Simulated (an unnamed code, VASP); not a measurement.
## Te2Mo (zigzag MoTe2 ribbon N=4 bare edges): VASP beside the unnamed code

One calculation is typed for both programs; each brings its own data sets. How far apart do they land? The structure shown is the start of the unnamed-code relaxation below; VASP solves that cell, so the two are compared at the walk's first step.

Main program and level: unnamed code; plane waves, with VASP 6.6.1 beside it; PBE.

## Step 1: Starting point

The cell holds 12 atoms: 4 Mo and 8 Te. Cell: a = 17.248 Å, b = 10.620 Å, c = 3.550 Å, α = 90.0°, β = 90.0°, γ = 90.0°. Vacuum lies along a and b. The structure's axis is c.

## Step 2: unnamed code: relaxation, PBE

The unnamed code runs on its default PAW (the set named soft_2) files.

The two programs are compared at the cell with which this relaxation starts, whose forces are those of its first step.

Input file input.yaml:

```yaml
crystal:
  lattice:
    - [17.248, 0.0, 0.0]
    - [0.0, 10.62, 0.0]
    - [0.0, 0.0, 3.55]
  atoms:
    - { symbol: Mo, position: [0.202922078, 0.5, 0.0], spin: 0.6 }
    - { symbol: Te, position: [0.440583657, 0.670433145, 0.0] }
    - { symbol: Te, position: [0.440583657, 0.329566855, 0.0] }
    - { symbol: Mo, position: [0.559414446, 0.5, 0.0] }
    - { symbol: Te, position: [0.797076025, 0.670433145, 0.0] }
    - { symbol: Te, position: [0.797076025, 0.329566855, 0.0] }
    - { symbol: Te, position: [0.262337473, 0.670433145, 0.5] }
    - { symbol: Te, position: [0.262337473, 0.329566855, 0.5] }
    - { symbol: Mo, position: [0.381168262, 0.5, 0.5] }
    - { symbol: Te, position: [0.618829841, 0.670433145, 0.5] }
    - { symbol: Te, position: [0.618829841, 0.329566855, 0.5] }
    - { symbol: Mo, position: [0.73766063, 0.5, 0.5], spin: 0.6 }
magnetization:
  spin_polarized: true
kpoints:
  mp_grid: { grid: [1, 1, 23] }
scf:
  occupations: { method: fermi_dirac, width: 0.05 }
hamiltonian:
  xc: pbe
relax:
  cell: { fix: [a, b, alpha, beta, gamma] }
  max_steps: 60
```

Started as:

```sh
$ dft run input.yaml --threads 8 --pin off --max-ram 16384MiB --backend cpu --events-out ev --progress --plain --runs-dir out
```

Numbers of over 12 decimals in the logs are rounded to 6 here.

Output:

```text
Engine: dft, x86_64-unknown-linux-gnu
Pseudopotentials: kind: paw
Pseudopotential: Mo, paw, valence charge 14, recommended cutoff 420 eV (normal), Mo.paw
Pseudopotential: Te, paw, valence charge 16, recommended cutoff 420 eV (normal), Te.paw
Functional definition: PBE
  parameter kappa = 0.804
  parameter beta = 0.066725
  exchange = pbe_x(kappa = kappa, mu = beta*pi^2/3)
  correlation = pbe_c(beta = beta)
Crystal: 12 atoms, lattice volume = 650.267 Å³
Basis set: ecut = 420 eV, 12673 PW (Γ), exchange–correlation on 240×144×48 points (8 copies of the dense FFT grid, shifted against one another)
Bands: 112, of which v1, the nominal top of the filled ones, is band 92 counted from 1 (91 counted from 0)
Symmetry: 4 space group operations
Space group: Pmm2 (ITA 25), of the structure as read, at distance tolerance 8.7e-5 Å
Magnetic group: BNS 25.57 (UNI 155), of the structure as read, at distance tolerance 8.7e-5 Å
k-points: 12 of 23
Non-local potential: Mo, projectors of the file, l = 0: 3, l = 1: 2, l = 2: 2, l = 3: 1
Non-local potential: Te, projectors of the file, l = 0: 2, l = 1: 2, l = 2: 2, l = 3: 2
PAW form: soft (Blöchl's): semilocal exchange-correlation on the pseudo side does not see the compensation charge
PAW one-centre angular grid: Mo, 590 points (default); XC on 64 Gauss nodes
PAW one-centre angular grid: Te, 590 points (default); XC on 64 Gauss nodes
Initial density: superposition of atomic densities (neutral atoms: chi_scale 0, normalization atom)
Starting moments: Σ|m| = 1.2 μB on 2 of 12 sites
Initial wavefunctions: pseudopotential atomic-orbital guess
Functional: x = pbe(κ = 0.804, μ = 0.219515), c = pbe(β = 0.066725)
SCF iter   1: F=—  HF=-75666.136782 eV  |F-HF|=—  |Δ(HF+E_count)|=         —  Δρ=1.77e-2 (↑1.77e-2 ↓1.67e-2)  dr2=1.64e1  dr2_m=2.45e-2  M=0.573 μB ∫|m|=1.176 μB  β_m=0.30  ethr=3.10e-3  ⟨swp⟩=7.7  Hψ=10529  notcnv=0  defer=7
Mixer restart at iter 1: flushing history
preconditioner: auto → LDOS  [metal: Δε(μ)=0.052 eV  Ē_g=7.100 eV  σ=0.050 eV  W_gap=0.25  n_scr=124 (ndim 8)  ℏωp=12.4 eV  f_vac=0.467  D(μ)=3.09/eV (n_scr^D=10)]
spin=Collinear: LDOS preconditioning applied to the charge; magnetization (m = ρ↑ − ρ↓) channel mixes plain (no charge-response kernel on spin).
SCF iter   2: F=—  HF=-75663.532114 eV  |F-HF|=—  |Δ(HF+E_count)|=    2.60e0  Δρ=8.45e-3 (↑8.45e-3 ↓8.28e-3)  dr2=3.72e0  dr2_m=1.43e-2  M=0.534 μB ∫|m|=1.184 μB  β_m=0.35  ethr=3.10e-3  ⟨swp⟩=3.0  Hψ=4676  notcnv=0  defer=200
SCF iter   3: F=—  HF=-75663.061823 eV  |F-HF|=—  |Δ(HF+E_count)|=   4.70e-1  Δρ=5.17e-3 (↑5.15e-3 ↓5.17e-3)  dr2=9.19e-1  dr2_m=8.19e-3  M=0.519 μB ∫|m|=1.205 μB  β_m=0.49  ethr=2.02e-3  ⟨swp⟩=2.2  Hψ=3156  notcnv=0  defer=200
SCF iter   4: F=—  HF=-75662.978416 eV  |F-HF|=—  |Δ(HF+E_count)|=   8.34e-2  Δρ=2.35e-3 (↑2.35e-3 ↓2.34e-3)  dr2=3.85e-1  dr2_m=5.24e-3  M=0.527 μB ∫|m|=1.274 μB  β_m=0.51  ethr=4.99e-4  ⟨swp⟩=2.0  Hψ=3314  notcnv=0  defer=200
SCF iter   5: F=—  HF=-75662.978372 eV  |F-HF|=—  |Δ(HF+E_count)|=   4.41e-5  Δρ=1.16e-3 (↑1.16e-3 ↓9.23e-4)  dr2=1.27e-2  dr2_m=3.52e-3  M=0.515 μB ∫|m|=1.354 μB  β_m=0.66  ethr=2.09e-4  ⟨swp⟩=3.3  Hψ=3439  notcnv=0  defer=172
SCF iter   6: F=—  HF=-75663.017397 eV  |F-HF|=—  |Δ(HF+E_count)|=         —  Δρ=2.70e-3 (↑2.70e-3 ↓2.21e-3)  dr2=2.70e-2  dr2_m=3.39e-2  M=0.674 μB ∫|m|=1.767 μB  β_m=0.66  ethr=6.92e-6  ⟨swp⟩=2.4  Hψ=3900  notcnv=0  defer=173
SCF iter   7: F=—  HF=-75663.035451 eV  |F-HF|=—  |Δ(HF+E_count)|=   1.81e-2  Δρ=2.40e-3 (↑2.40e-3 ↓1.77e-3)  dr2=4.84e-2  dr2_m=2.45e-2  M=0.749 μB ∫|m|=2.093 μB  β_m=0.30  ethr=6.92e-6  ⟨swp⟩=2.2  Hψ=4540  notcnv=0  defer=173
SCF iter   8: F=—  HF=-75663.042084 eV  |F-HF|=—  |Δ(HF+E_count)|=   6.63e-3  Δρ=1.57e-3 (↑1.57e-3 ↓1.16e-3)  dr2=3.47e-2  dr2_m=1.00e-2  M=0.783 μB ∫|m|=2.330 μB  β_m=0.76  ethr=6.92e-6  ⟨swp⟩=2.0  Hψ=5031  notcnv=0  defer=173
SCF iter   9: F=—  HF=-75663.045059 eV  |F-HF|=—  |Δ(HF+E_count)|=   2.98e-3  Δρ=5.64e-4 (↑5.64e-4 ↓4.99e-4)  dr2=1.41e-2  dr2_m=5.17e-4  M=0.856 μB ∫|m|=2.619 μB  β_m=0.64  ethr=6.92e-6  ⟨swp⟩=2.4  Hψ=5152  notcnv=0  defer=173
[...]
SCF iter  10: F=—  HF=-75663.755083 eV  |F-HF|=—  |Δ(HF+E_count)|=  1.31e-10  Δρ=1.89e-7 (↑1.89e-7 ↓1.78e-7)  dr2=6.27e-10  dr2_m=1.20e-10  M=-0.848 μB ∫|m|=1.077 μB  β_m=0.78  ethr=1.08e-12  ⟨swp⟩=2.1  Hψ=4925  notcnv=0
SCF iter  11: F=—  HF=-75663.755083 eV  |F-HF|=—  |Δ(HF+E_count)|=  1.31e-10  Δρ=7.73e-8 (↑7.73e-8 ↓5.96e-8)  dr2=2.09e-10  dr2_m=9.86e-12  M=-0.848 μB ∫|m|=1.077 μB  β_m=0.77  ethr=1.00e-12  ⟨swp⟩=2.0  Hψ=3356  notcnv=0
SCF iter  12: F=-75663.755083 eV  HF=-75663.755083 eV  |F-HF|=4.37e-11  |Δ(HF+E_count)|=  4.37e-11  Δρ=4.22e-8 (↑2.44e-8 ↓4.22e-8)  dr2=6.43e-11  dr2_m=2.18e-12  M=-0.848 μB ∫|m|=1.077 μB  ethr=1.00e-12  ⟨swp⟩=4.0  Hψ=7969  notcnv=0
SCF 13 converged in 12 iterations: F = -75663.755083 eV  dr2 = 6.43e-11
relax step  13: F+E_penalty+E_count = -75663.75508348 eV  Δ(F+E_penalty+E_count) = -6.479e-4 eV  max|allowed force component| = 9.836e-3 eV/Å  Δτ_max = 0.0152 Å  P = +0.040 GPa  Ω = 641.998 Å³  energy of the carried Pulay correction = +7.255e-4 eV  fix = [a, b, alpha, beta, gamma]  reactions: a +0.024, b +0.091 GPa  (12 SCF iters, accepted)
Initial wavefunctions: pseudopotential atomic-orbital guess (no wavefunctions were taken with the density)
iter 1 solved again at ethr=4.09e-7 eV; its pass at ethr=3.10e-3 eV (dr2=7.53e-4 eV) is discarded
SCF iter   1: F=—  HF=-75663.754186 eV  |F-HF|=—  |Δ(HF+E_count)|=         —  Δρ=7.03e-6 (↑7.03e-6 ↓7.02e-6)  dr2=1.89e-7  dr2_m=1.10e-10  M=-0.848 μB ∫|m|=1.077 μB  β_m=0.65  ethr=4.09e-7  ⟨swp⟩=4.0  Hψ=18141  notcnv=0
eigensolver tolerance schedule: the retry pair's looser diagonalisation over-reported the residual by 3972.92 of it (diagonalisation noise at 1.10 of the residual, at the tolerance the schedule requests for it); recorded, not acted on — ethr = c·dr2/N_el stays at c = 1.0e-1
preconditioner: auto → LDOS  [metal: Δε(μ)=0.034 eV  Ē_g=6.788 eV  σ=0.050 eV  W_gap=0.17  n_scr=54 (ndim 8)  ℏωp=12.4 eV  f_vac=0.478  D(μ)=6.84/eV (n_scr^D=26)]
spin=Collinear: LDOS preconditioning applied to the charge; magnetization (m = ρ↑ − ρ↓) channel mixes plain (no charge-response kernel on spin).
SCF iter   2: F=—  HF=-75663.754322 eV  |F-HF|=—  |Δ(HF+E_count)|=   1.36e-4  Δρ=2.52e-6 (↑2.52e-6 ↓2.51e-6)  dr2=3.95e-8  dr2_m=1.30e-11  M=-0.848 μB ∫|m|=1.077 μB  β_m=0.54  ethr=1.03e-10  ⟨swp⟩=3.1  Hψ=6212  notcnv=0
SCF iter   3: F=—  HF=-75663.754323 eV  |F-HF|=—  |Δ(HF+E_count)|=   3.44e-8  Δρ=8.69e-7 (↑8.66e-7 ↓8.69e-7)  dr2=9.02e-9  dr2_m=1.19e-11  M=-0.848 μB ∫|m|=1.077 μB  β_m=0.58  ethr=2.14e-11  ⟨swp⟩=2.0  Hψ=4888  notcnv=0
SCF iter   4: F=—  HF=-75663.754323 eV  |F-HF|=—  |Δ(HF+E_count)|=   4.29e-9  Δρ=2.94e-7 (↑2.87e-7 ↓2.94e-7)  dr2=2.88e-9  dr2_m=2.17e-12  M=-0.848 μB ∫|m|=1.077 μB  β_m=0.57  ethr=4.90e-12  ⟨swp⟩=2.0  Hψ=3121  notcnv=0
SCF iter   5: F=—  HF=-75663.754323 eV  |F-HF|=—  |Δ(HF+E_count)|=  3.93e-10  Δρ=8.74e-8 (↑8.30e-8 ↓8.74e-8)  dr2=1.81e-10  dr2_m=1.55e-12  M=-0.848 μB ∫|m|=1.077 μB  β_m=0.63  ethr=1.57e-12  ⟨swp⟩=2.0  Hψ=2832  notcnv=0
SCF iter   6: F=-75663.754323 eV  HF=-75663.754323 eV  |F-HF|=1.02e-10  |Δ(HF+E_count)|=  1.16e-10  Δρ=3.70e-8 (↑2.84e-8 ↓3.70e-8)  dr2=6.63e-11  dr2_m=3.49e-13  M=-0.848 μB ∫|m|=1.077 μB  ethr=1.00e-12  ⟨swp⟩=3.0  Hψ=8316  notcnv=0
SCF 14 converged in 6 iterations: F = -75663.754323 eV  dr2 = 6.63e-11
relax step  14: F+E_penalty+E_count = -75663.75432251 eV  Δ(F+E_penalty+E_count) = +7.610e-4 eV  max|allowed force component| = 9.817e-3 eV/Å  Δτ_max = 0.0000 Å  P = +0.041 GPa  Ω = 641.998 Å³  fix = [a, b, alpha, beta, gamma]  reactions: a +0.024, b +0.092 GPa  stress off target by 6.55e-3 GPa on what of the cell is left free  SCF on the basis re-selected at this cell (its energy is not comparable with the rows above)  (6 SCF iters)
basis re-selected at this cell: Δ(F+E_penalty+E_count) = +7.610e-4 eV, ΔP = +0.000 GPa vs the last step (what re-selecting the basis moved, of the pressure what is left beyond the Pulay correction that the steps carried, after the strain that the cell walked since its last selection, with what the two solves' SCF thresholds leave and, on support functions, any second-order correction that the steps lacked; it is no m [...]
SCF converged after 6 iterations
Magnetization: -0.8476 μB (91.5762 up, 92.4238 down)
Absolute magnetization: 1.0813 μB (∫|ρ↑−ρ↓|, with the PAW one-centre terms)
Spin contamination: 0.1224 ħ² per cell (⟨S²⟩ above its minimum at these occupations)
Per-site moments (μB) at R_I (Å): [(0.023916, 1.109937), (-0.000321069, 1.144866), (-0.000321069, 1.144866), (-0.038038, 1.127507), (-0.193803, 1.118675), (-0.193803, 1.118675), (-0.00050772, 1.119738), (-0.00050772, 1.119738), (-0.015345, 1.109937), (-0.019249, 1.120778), (-0.019249, 1.120778), (0.053036, 1.118675)]
Free energy (F): -75663.754323 eV
Harris-Foulkes:  -75663.754323 eV  (|F-HF|=1.02e-10)
Internal energy: -75663.697050 eV  (E = F + TS)
E sigma→0 (E₀):  -75663.725686 eV
Entropy (-TS):   -0.057273 eV (-4.773 meV/atom)
Fermi energy:    3.624965 eV
--- Per-component energies (eV) ---
  E_band       = -3950.895145
  E_kinetic    = 3207.623099
  E_local      = -58586.784179  (includes V_loc(G=0)·N_el)
  E_nonlocal   = -1905.306766
  E_hartree    = 29348.746621
  E_xc         = -1724.465607
  E_vxc        = -1743.797402  (∫ρ·V_xc dr)
  E_paw        = -50107.184418  (= ΣΔE_a)
  E_vpaw       = -3620.121680  (= ΣTr[D̂ρ^β])
  E_aug_tail   = -0.001240  (compensation charges beyond the density's cutoff)
  E_ewald      = 4103.675440
  E_smearing   = -0.057273  (= −TS)
  E_closure    = -0.000000  (closes the sum)
  Σ components = -75663.754323   (vs F -75663.754323, Δ=0.00e0)
--- Forces (eV/Å), atoms counted from 1 ---
  atom   1  Mo    -0.00763700    -0.00000000    -0.00000000
  atom   2  Te    -0.00248729     0.00709631    -0.00000000
  atom   3  Te    -0.00248729    -0.00709631    -0.00000000
  atom   4  Mo     0.00981736    -0.00000000     0.00000000
  atom   5  Te     0.00222304     0.00171721     0.00000000
  atom   6  Te     0.00222304    -0.00171721     0.00000000
  atom   7  Te    -0.00281405     0.00560738    -0.00000000
  atom   8  Te    -0.00281405    -0.00560738    -0.00000000
  atom   9  Mo    -0.00359147    -0.00000000    -0.00000000
  atom  10  Te     0.00073495     0.00251529     0.00000000
  atom  11  Te     0.00073495    -0.00251529     0.00000000
  atom  12  Mo     0.00609689    -0.00000000     0.00000000
  max |Σ_I F_I| component: 8.95e-7 eV/Å
--- Stress (GPa, compression-positive) ---
        0.024262       0.000000       0.000000
        0.000000       0.091931       0.000000
        0.000000       0.000000       0.006550
  P = ⅓ Tr σ = 0.0409 GPa (0.409 kbar)
--- Relaxed structure (13 steps of the walk, 10 accepted, 1 SCFs on fresh bases) ---
  F+E_penalty+E_count = -75663.75432251 eV   max|allowed force component| = 9.817e-3 eV/Å   (the final SCF, on the basis selected at the relaxed cell)
  cell:  # Å, volume = 641.9982 Å³
    - [17.248, 0, 0]
    - [0, 10.62, 0]
    - [0, 0, 3.504859]
  atoms:
    - { symbol: Mo, position: [0.249241, 0.5, -1.249258917950644e-17] }
    - { symbol: Te, position: [0.439730, 0.667255, 2.3026508196837103e-19] }
    - { symbol: Te, position: [0.439730, 0.332745, 2.302650819683706e-19] }
    - { symbol: Mo, position: [0.563373, 0.5, -1.0676146252121444e-18] }
    - { symbol: Te, position: [0.801169, 0.655534, -1.1039247385837645e-18] }
    - { symbol: Te, position: [0.801169, 0.344466, -1.1039247385837633e-18] }
    - { symbol: Te, position: [0.248126, 0.695195, 0.5] }
    - { symbol: Te, position: [0.248126, 0.304805, 0.5] }
    - { symbol: Mo, position: [0.367623, 0.5, 0.5] }
    - { symbol: Te, position: [0.615833, 0.678199, 0.5] }
    - { symbol: Te, position: [0.615833, 0.321801, 0.5] }
    - { symbol: Mo, position: [0.728865, 0.5, 0.5] }
```

Run time: 11 min. Hardware: 8 threads of Intel Xeon at 2.70GHz, shared host; peak memory 3.4 GiB.

In the SCF lines HF is the Harris–Foulkes energy and dr2 the Hartree energy of the density residual, in eV; the loop may stop once dr2 is under the threshold and the program's other checks hold. Hψ counts applications of the Hamiltonian.

(Part 1 of 2 ends here.)

[Lines on the potential files, build, host, timing and source positions are cut from VASP's logs without a mark.]

[Logs are printed without paths, hosts, clocks, repeated set-up lines and the standing remarks that a program may print on its own settings, such as how far it seeks lower states.]

[Hosts, paths, dates, database ids (printed as entryN), source tags and the programs' standing remarks are cut or masked in the printed files.]

[VASP runs that did not converge can be left out without a line of their own.]
